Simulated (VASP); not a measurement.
VASP runs on CsI (CsCl type) share one base input (PBE GGA, plane waves, VASP's PBE PAW potentials (set 64)) and change the settings named in each case.

File KPOINTS:
```
Regular mesh
0
gamma
  5 5 5
0 0 0
```

**INCAR**
```
SYSTEM=CsI
LCHARG=.FALSE.
ALGO=Normal
NELM=100
ENCUT=400   ! plane-wave cut-off (eV)
SIGMA=0.05
ISMEAR=0   ! Gaussian
EDIFF=1E-6
LASPH=.TRUE.   ! aspherical one-centre terms
PREC=Accurate
GGA=PE
ISIF=2   ! forces and stress, cell fixed
LMAXMIX=4   ! l cut-off of mixed one-centre charges
LREAL=.FALSE.   ! projection in real space or not
LWAVE=.FALSE.
```

File POSCAR:
```
CsI
1
    4.5042470000     0.0000000000     0.0000000000
    0.0000000000     4.5761960000     0.0000000000
    0.0000000000     0.0000000000     4.6051660000
Cs I
1 1
Direct
  0.0000000000   0.0000000000   0.0000000000
  0.5116400000   0.5000000000   0.5000000000
```

POTCAR, in this order: Cs_sv I (PBE.64 set). Program: vasp_std.

```
change                                                                          E(σ→0) (eV/atom)  pressure (GPa)  largest force (eV/Å)
------------------------------------------------------------------------------  ----------------  --------------  --------------------
base run                                                                                 -2.7114            0.84                 0.042
AGGAC = 0.0, GGA = BO, LUSE_VDW = .TRUE., PARAM1 = 0.1833333333, PARAM2 = 0.22           -0.4496           -0.10                 0.048
GGA removed, LMIXTAU = .TRUE., METAGGA = R2SCAN                                         -26.5572            0.45                 0.048
GGA = AM                                                                                 -2.6732               …                     …
GGA removed, LMIXTAU = .TRUE., METAGGA = TPSS                                           -10.6490            0.72                 0.042
IVDW = 13                                                                                -2.9091            0.16                 0.042
GGA = RE                                                                                 -2.5018            1.83                 0.044
```

Question: Complete the blanks.

Answer: 
- GGA = AM, pressure (GPa): 0.42
- GGA = AM, largest force (eV/Å): 0.035

Energies of different potentials or functionals have different zeros. Unless said otherwise, spin-orbit coupling is left out, though it shifts the bands of the heavy elements here.

Left out are runs that ran out of time, are held back, or changed the cell or the kind of run, fixed moments of cells without a moment, rows past the twelfth, gaps on odd meshes, pressures of charged cells and columns that move by less than the noise.

The compound is CsI in the CsCl type structure. The cell was not relaxed at this level, it is distorted from the ideal structure.
